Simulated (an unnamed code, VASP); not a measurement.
**AlN (honeycomb AlN, 1 layer) in two plane-wave programs**

One calculation is typed for both programs; each brings its own data sets. How far apart do they land? The structure shown is the end of the unnamed-code relaxation below.

Calculated with the unnamed code; plane waves, with VASP 6.6.1 beside it; PBE.

## Step 1: Set-up

The cell holds 2 atoms: 1 N and 1 Al. Its edges and angles: a = 3.127 Å, b = 3.127 Å, c = 15.000 Å, α = 90.0°, β = 90.0°, γ = 120.0°. Vacuum lies along c.

## Step 2: unnamed code: relaxation, PBE

The unnamed code runs on its default PAW (the set named soft_2) files.

This run makes the geometry at which the two programs are then compared.

Contents of input.yaml:

```yaml
crystal:
  lattice:
    - [3.13, 0.0, 0.0]
    - [-1.565, 2.7106595138, 0.0]
    - [0.0, 0.0, 15.0]
  atoms:
    - { symbol: "N", position: [0.6666666667, 0.3333333333, 0.5] }
    - { symbol: Al, position: [0.3333333333, 0.6666666667, 0.5] }
kpoints:
  mp_grid: { grid: [12, 12, 1] }
hamiltonian:
  xc: pbe
scf:
  occupations: { method: fermi_dirac, width: 0.05 }
  convergence: { dr2_threshold: 1.0e-08 }
efield:
  axis: 3
  dipole_correction: true
  ramp_position: 0.97
  ramp_width: 0.04
relax:
  f_tol: 0.01
  cell: { fix: [c, alpha, beta] }
output:
  write_potential: true
  write_density: true
  volumetric_format: npy
```

The run is started by

```bash
dft run input.yaml --threads 2 --pin off --max-ram 4096MiB --backend cpu --events-out ev --progress --plain --runs-dir out
```

Numbers of over 12 decimals in the logs are rounded to 6 here.

Output:

```text
Warning: relax.cell: scf.convergence.dr2_threshold = 1e-8 eV is looser than the 2e-10 eV advised for a relaxation that steers and ends on the stress (1e-10 eV for each atom of the cell: 2). What an SCF threshold leaves in a stress goes as its square root, and in the free energy as the threshold itself, and one threshold admits the most on a small cell: [figures from the program's tests cut] Set scf.convergence.dr2_threshold to 2e-10 eV or tighter. The threshold is an SCF's pass mark: one that does not reach it within its budget of iterations ends unconverged, or closes short of it on a stop that the run arms, and scf.convergence.dr2_threshold's page says what that costs each kind of run
Engine: dft, x86_64-unknown-linux-gnu
Pseudopotentials: kind: paw
Pseudopotential: N, paw, valence charge 5, recommended cutoff 420 eV (normal), N.paw
Pseudopotential: Al, paw, valence charge 3, recommended cutoff 420 eV (normal), Al.paw
Functional definition: PBE
  parameter kappa = 0.804
  parameter beta = 0.066725
  exchange = pbe_x(kappa = kappa, mu = beta*pi^2/3)
  correlation = pbe_c(beta = beta)
Crystal: 2 atoms, lattice volume = 127.265 Å³
Basis set: ecut = 420 eV, 2475 PW (Γ), exchange–correlation on 48×48×216 points (8 copies of the dense FFT grid, shifted against one another)
Bands: 8, of which v1, the nominal top of the filled ones, is band 4 counted from 1 (3 counted from 0)
Symmetry: 6 space group operations
k-points: 19 of 144 (time reversal used)
Non-local potential: N, projectors of the file, l = 0: 2, l = 1: 2, l = 2: 1
Non-local potential: Al, projectors of the file, l = 0: 2, l = 1: 2, l = 2: 1
PAW form: soft (Blöchl's): semilocal exchange-correlation on the pseudo side does not see the compensation charge
PAW one-centre angular grid: N, 110 points (default); XC on 64 Gauss nodes
PAW one-centre angular grid: Al, 110 points (default); XC on 64 Gauss nodes
Initial density: superposition of atomic densities (neutral atoms: chi_scale 0, normalization atom), corrected by the library's trained network
Initial wavefunctions: pseudopotential atomic-orbital guess
Functional: x = pbe(κ = 0.804, μ = 0.219515), c = pbe(β = 0.066725)
SCF iter   1: F=—  HF=-923.230201 eV  |F-HF|=—  |Δ(HF+E_count)|=         —  Δρ=9.69e-4  dr2=9.53e-4  ethr=1.77e-3  p=0.000 e·Å  D=6.53e-4 V/Å  ΔV_dip=-0.01 eV  dr2_dipole=3.51e-7  V_vac-E_F(+/−)=3.70/3.71 eV  ⟨swp⟩=6.6  Hψ=1370  notcnv=0
efield: sawtooth ramp at fractional position 0.9700 (set: `efield.ramp_position`, or a place that a band, a saddle search or an elastic batch's reference lends), width 0.0400; the density the first Hamiltonian is built on has a dipole p = 0.000 e·Å; the dipole correction subtracts the counter field D = 6.53e-4 V/Å, which shifts the + side's vacuum level by -0.01 eV against the − side's; the planar-averaged density in the ramp window peaks in size at 3.2e-5 e/Å³
preconditioner: auto → none  [insulator: Δε(μ)=2.923 eV  Ē_g=11.494 eV  σ=0.050 eV  W_gap=1.00  n_scr=8 (ndim 8)  ℏωp=9.3 eV  f_vac=0.681  D(μ)=0.00/eV (n_scr^D=0)  ε∞_Penn≈1.7]
SCF iter   2: F=—  HF=-923.232320 eV  |F-HF|=—  |Δ(HF+E_count)|=   2.12e-3  Δρ=4.84e-4  dr2=2.38e-4  ethr=1.19e-5  p=0.000 e·Å  D=1.54e-4 V/Å  ΔV_dip=-0.00 eV  dr2_dipole=1.08e-9  V_vac-E_F(+/−)=3.77/3.78 eV  ⟨swp⟩=2.6  Hψ=458  notcnv=0
SCF iter   3: F=—  HF=-923.233433 eV  |F-HF|=—  |Δ(HF+E_count)|=   1.11e-3  Δρ=3.71e-4  dr2=2.03e-4  ethr=2.97e-6  p=0.000 e·Å  D=2.94e-4 V/Å  ΔV_dip=-0.00 eV  dr2_dipole=2.91e-7  V_vac-E_F(+/−)=3.80/3.81 eV  ⟨swp⟩=2.4  Hψ=314  notcnv=0
SCF iter   4: F=—  HF=-923.233486 eV  |F-HF|=—  |Δ(HF+E_count)|=   5.32e-5  Δρ=2.85e-5  dr2=1.27e-6  ethr=2.53e-6  p=-0.000 e·Å  D=-1.04e-5 V/Å  ΔV_dip=0.00 eV  dr2_dipole=1.06e-9  V_vac-E_F(+/−)=3.83/3.83 eV  ⟨swp⟩=2.2  Hψ=280  notcnv=0
SCF iter   5: F=—  HF=-923.233405 eV  |F-HF|=—  |Δ(HF+E_count)|=   8.05e-5  Δρ=1.10e-5  dr2=1.39e-7  ethr=1.59e-8  p=0.000 e·Å  D=2.14e-5 V/Å  ΔV_dip=-0.00 eV  dr2_dipole=1.88e-9  V_vac-E_F(+/−)=3.83/3.83 eV  ⟨swp⟩=2.4  Hψ=296  notcnv=0
SCF iter   6: F=—  HF=-923.233406 eV  |F-HF|=—  |Δ(HF+E_count)|=   2.95e-7  Δρ=3.00e-6  dr2=8.60e-8  ethr=1.74e-9  p=-0.000 e·Å  D=-7.13e-5 V/Å  ΔV_dip=0.00 eV  dr2_dipole=2.06e-8  V_vac-E_F(+/−)=3.84/3.84 eV  ⟨swp⟩=2.1  Hψ=210  notcnv=0
SCF iter   7: F=-923.233406 eV  HF=-923.233406 eV  |F-HF|=1.53e-8  |Δ(HF+E_count)|=   3.18e-8  Δρ=1.13e-6  dr2=2.24e-9  ethr=1.25e-10  p=0.000 e·Å  D=2.00e-6 V/Å  ΔV_dip=-0.00 eV  dr2_dipole=1.41e-11  V_vac-E_F(+/−)=3.84/3.84 eV  ⟨swp⟩=7.3  Hψ=857  notcnv=0
SCF 1 converged in 7 iterations: F = -923.233406 eV  dr2 = 2.24e-9
[...]
preconditioner: auto → none  [insulator: Δε(μ)=2.910 eV  Ē_g=11.540 eV  σ=0.050 eV  W_gap=1.00  n_scr=8 (ndim 8)  ℏωp=9.3 eV  f_vac=0.693  D(μ)=0.00/eV (n_scr^D=0)  ε∞_Penn≈1.7]
SCF iter   2: F=—  HF=-923.233628 eV  |F-HF|=—  |Δ(HF+E_count)|=   1.12e-4  Δρ=1.15e-4  dr2=1.47e-5  ethr=5.67e-7  p=0.000 e·Å  D=6.62e-6 V/Å  ΔV_dip=-0.00 eV  dr2_dipole=3.15e-11  V_vac-E_F(+/−)=3.83/3.83 eV  ⟨swp⟩=2.0  Hψ=226  notcnv=0
SCF iter   3: F=—  HF=-923.233623 eV  |F-HF|=—  |Δ(HF+E_count)|=   4.48e-6  Δρ=1.95e-5  dr2=3.14e-7  ethr=1.84e-7  p=0.000 e·Å  D=3.65e-6 V/Å  ΔV_dip=-0.00 eV  dr2_dipole=1.25e-13  V_vac-E_F(+/−)=3.83/3.83 eV  ⟨swp⟩=2.2  Hψ=216  notcnv=0
SCF iter   4: F=—  HF=-923.233622 eV  |F-HF|=—  |Δ(HF+E_count)|=   9.52e-7  Δρ=1.57e-6  dr2=1.83e-9  ethr=1.25e-10  p=0.000 e·Å  D=4.34e-6 V/Å  ΔV_dip=-0.00 eV  dr2_dipole=8.79e-13  V_vac-E_F(+/−)=3.83/3.83 eV  ⟨swp⟩=7.2  Hψ=886  notcnv=0
SCF iter   5: F=-923.233622 eV  HF=-923.233622 eV  |F-HF|=4.00e-11  |Δ(HF+E_count)|=  4.76e-10  Δρ=2.68e-7  dr2=8.34e-11  ethr=2.28e-11  p=0.000 e·Å  D=2.49e-6 V/Å  ΔV_dip=-0.00 eV  dr2_dipole=8.22e-12  V_vac-E_F(+/−)=3.83/3.83 eV  ⟨swp⟩=5.2  Hψ=751  notcnv=0
SCF 3 converged in 5 iterations: F = -923.233622 eV  dr2 = 8.34e-11
relax step   3: F+E_penalty+E_count = -923.23362215 eV  Δ(F+E_penalty+E_count) = -9.031e-5 eV  max|allowed force component| = 3.215e-5 eV/Å  Δτ_max = 0.0000 Å  P = -0.000 GPa  Ω = 127.027 Å³  energy of the carried Pulay correction = +1.189e-4 eV  fix = [c, alpha, beta]  reactions: c -0.001 GPa  (5 SCF iters, accepted)
Initial wavefunctions: pseudopotential atomic-orbital guess (no wavefunctions were taken with the density)
iter 1 solved again at ethr=2.39e-7 eV; its pass at ethr=3.10e-3 eV (dr2=1.91e-5 eV) is discarded
SCF iter   1: F=—  HF=-923.233617 eV  |F-HF|=—  |Δ(HF+E_count)|=         —  Δρ=4.20e-6  dr2=3.28e-9  ethr=2.39e-7  p=0.000 e·Å  D=2.49e-6 V/Å  ΔV_dip=-0.00 eV  dr2_dipole=8.16e-12  V_vac-E_F(+/−)=3.83/3.83 eV  ⟨swp⟩=3.6  Hψ=1895  notcnv=0
efield: sawtooth ramp at fractional position 0.9700 (set: `efield.ramp_position`, or a place that a band, a saddle search or an elastic batch's reference lends), width 0.0400; the density the first Hamiltonian is built on has a dipole p = 0.000 e·Å; the dipole correction subtracts the counter field D = 2.49e-6 V/Å, which shifts the + side's vacuum level by -0.00 eV against the − side's; the planar-averaged density in the ramp window peaks in size at 2.0e-7 e/Å³
eigensolver tolerance schedule: the retry pair's looser diagonalisation over-reported the residual by 5836.32 of it (diagonalisation noise at 0.82 of the residual, at the tolerance the schedule requests for it); recorded, not acted on — ethr = c·dr2/N_el stays at c = 1.0e-1
preconditioner: auto → none  [insulator: Δε(μ)=2.904 eV  Ē_g=11.533 eV  σ=0.050 eV  W_gap=1.00  n_scr=8 (ndim 8)  ℏωp=9.3 eV  f_vac=0.693  D(μ)=0.00/eV (n_scr^D=0)  ε∞_Penn≈1.7]
SCF iter   2: F=—  HF=-923.233515 eV  |F-HF|=—  |Δ(HF+E_count)|=   1.02e-4  Δρ=2.28e-6  dr2=8.43e-10  ethr=4.10e-11  p=0.000 e·Å  D=4.90e-6 V/Å  ΔV_dip=-0.00 eV  dr2_dipole=3.96e-12  V_vac-E_F(+/−)=3.83/3.83 eV  ⟨swp⟩=11.4  Hψ=1206  notcnv=0
SCF iter   3: F=-923.233515 eV  HF=-923.233515 eV  |F-HF|=4.20e-10  |Δ(HF+E_count)|=   3.56e-9  Δρ=8.83e-7  dr2=2.88e-10  ethr=1.05e-11  p=0.000 e·Å  D=2.61e-6 V/Å  ΔV_dip=-0.00 eV  dr2_dipole=6.83e-12  V_vac-E_F(+/−)=3.83/3.83 eV  ⟨swp⟩=5.0  Hψ=749  notcnv=0
SCF 4 converged in 3 iterations: F = -923.233515 eV  dr2 = 2.88e-10
relax step   4: F+E_penalty+E_count = -923.23351520 eV  Δ(F+E_penalty+E_count) = +1.069e-4 eV  max|allowed force component| = 3.287e-5 eV/Å  Δτ_max = 0.0000 Å  P = -0.002 GPa  Ω = 127.027 Å³  fix = [c, alpha, beta]  reactions: c -0.002 GPa  stress off target by 1.88e-3 GPa on what of the cell is left free  SCF on the basis re-selected at this cell (its energy is not comparable with the rows above)  (3 SCF iters)
basis re-selected at this cell: Δ(F+E_penalty+E_count) = +1.069e-4 eV, ΔP = -0.002 GPa vs the last step (what re-selecting the basis moved, of the pressure what is left beyond the Pulay correction that the steps carried, after the strain that the cell walked since its last selection, with what the two solves' SCF thresholds leave and, on support functions, any second-order correction that the steps lacked; it is no m [...]
WARN: The output density's exchange-correlation potential varies sharply where the density is thin. Do not read a vacuum level from v_tot or v_xc, or from such a field of the output density. On a cell that repeats whose density bears no net charge and no dipole along the vacuum's axis use v_es (v_loc + v_h of the components); under efield.dipole_correction with no amplitude use v_es + v_field, which holds any externa [...]
SCF converged after 3 iterations
Free energy (F): -923.233515 eV
Harris-Foulkes:  -923.233515 eV  (|F-HF|=4.20e-10)
Internal energy: -923.233515 eV  (E = F + TS)
E sigma→0 (E₀):  -923.233515 eV
Fermi energy:    -1.789452 eV
Dipole field:    D = 0.000007 V/Å  (p = 0.000005 e·Å, saw-weighted, corrected)
Work function:   Φ+ = 3.8319 eV   Φ− = 3.8320 eV
Levels:          The Fermi level and band energies are counted from a zero that moves with the ramp; work functions are not
--- Per-component energies (eV) ---
  E_band       = -63.964816
  E_kinetic    = 155.740138
  E_local      = -1569.160616  (includes V_loc(G=0)·N_el)
  E_nonlocal   = 55.978054
  E_hartree    = 711.100056
  E_xc         = -100.057428
  E_vxc        = -105.453201  (∫ρ·V_xc dr)
  E_paw        = -595.178965  (= ΣΔE_a)
  E_vpaw       = -23.269047  (= ΣTr[D̂ρ^β])
  E_aug_tail   = 0.000095  (compensation charges beyond the density's cutoff)
  E_efield     = 0.000000  (sawtooth field / dipole correction)
  E_vefield    = -0.000008  (∫n·V_field dr)
  E_ewald      = 418.345151
  E_smearing   = -0.000000  (= −TS)
  E_closure    = -0.000000  (closes the sum)
  Σ components = -923.233515   (vs F -923.233515, Δ=0.00e0)
--- Forces (eV/Å), atoms counted from 1 ---
  atom   1  N      0.00000000    -0.00000000     0.00002806
  atom   2  Al     0.00000000     0.00000000    -0.00003767
  max |Σ_I F_I| component: 9.61e-6 eV/Å
--- Stress (GPa, compression-positive) ---
       -0.001881       0.000000       0.000000
        0.000000      -0.001881      -0.000000
        0.000000      -0.000000      -0.001657
  P = ⅓ Tr σ = -0.0018 GPa (-0.018 kbar)
--- Band table (eV; the first three rows and the last of 19) ---
  k-point 0: bands = ["-16.9495", "-5.5267", "-3.9923", "-3.9923", "-0.3724", "1.6604", "2.0662", "3.5777"]
  k-point 1: bands = ["-16.8753", "-5.4318", "-4.3749", "-4.0479", "-0.1118", "1.7676", "2.2281", "3.7690"]
  k-point 2: bands = ["-16.6628", "-5.2550", "-5.1558", "-4.1944", "0.4850", "2.0626", "2.6882", "4.1190"]
  k-point 18: bands = ["-15.3793", "-7.1056", "-6.8747", "-3.2766", "2.7548", "4.8069", "5.0224", "5.8617"]
--- Relaxed structure (3 steps of the walk, 3 accepted, 1 SCFs on fresh bases) ---
  F+E_penalty+E_count = -923.23351520 eV   max|allowed force component| = 3.287e-5 eV/Å   (the final SCF, on the basis selected at the relaxed cell)
  cell:  # Å, volume = 127.0269 Å³
    - [3.127065, -1.0862255590820618e-19, 0]
    - [-1.563532, 2.708118, 0]
    - [0, 0, 15.0]
  atoms:
    - { symbol: N, position: [0.666667, 0.333333, 0.500000] }
    - { symbol: Al, position: [0.333333, 0.666667, 0.500000] }
```

It took 1.4 s on 2 threads of AMD EPYC 9R45 (Zen 5), shared host; peak memory 0.43 GiB.

Reading the cycles: dr2 is the Hartree energy of the density residual (eV), the measure of convergence; HF is the Harris–Foulkes estimate of the energy, which meets the free energy F at convergence.

(Part 1 of 2 ends here.)

[Lines on the potential files, build, host, timing and source positions are cut from VASP's logs without a mark.]

[Logs are printed without paths, hosts, clocks, repeated set-up lines and the standing remarks that a program may print on its own settings, such as how far it seeks lower states.]

[Hosts, paths, dates, database ids (printed as entryN), source tags and the programs' standing remarks are cut or masked in the printed files.]

[VASP runs that did not converge can be left out without a line of their own.]
